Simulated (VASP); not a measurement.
Runs of VASP 6.6.1 on Zr2CO2. The cell holds a slab with vacuum, 5 atoms: a = 3.316 Å, b = 3.316 Å, c = 34.000 Å, α = 90.00°, β = 90.00°, γ = 120.00°. The cell was built by a generator and needn't be a form met in nature.

```tsv
cell	k mesh	smearing	gap on the mesh (eV)	largest force (eV/Å)
strain along x +0.050, atoms relaxed	12 × 12 × 1	gaussian 0.02 eV	0.24	0.02
strain along x +0.020, atoms relaxed	12 × 12 × 1	gaussian 0.02 eV	0.44	0.03
P-3m1, 64.74 Å³/atom	6 × 6 × 1	gaussian 0.1 eV	0.13	3.49
P-3m1, 60.13 Å³/atom	9 × 9 × 1	gaussian 0.1 eV	(a)	0.03
P-3m1, 60.13 Å³/atom	12 × 12 × 1	gaussian 0.02 eV	(b)	0.03
P-3m1, 64.74 Å³/atom	9 × 9 × 1	gaussian 0.1 eV	(c)	3.49
strain along x -0.020, atoms relaxed	12 × 12 × 1	gaussian 0.02 eV	0.51	0.03
```

Alike in all rows: task single point; level PBE+D3(BJ); potentials or basis VASP PAW PBE potentials, release 64 (Zr_sv, C, O); no spin polarisation; cutoff (eV) 520.

**Question.** Estimate the missing entries.

**Answer.** (a) 0.55; (b) 0.56; (c) 0.11.

A k mesh can miss the band edges, and the runs leave out spin-orbit coupling on Zr.

Run times: 7 timed runs behind this (PBE+D3(BJ) single point; inputs of 5 atoms) needed 2.1 to 12 min of wall time each (median 6.7 min), on one MPI rank of various AMD EPYC and Intel Xeon processors. Launch command: `mpirun -np 1 vasp_std > vasp.out`. The hosts were shared with other jobs.
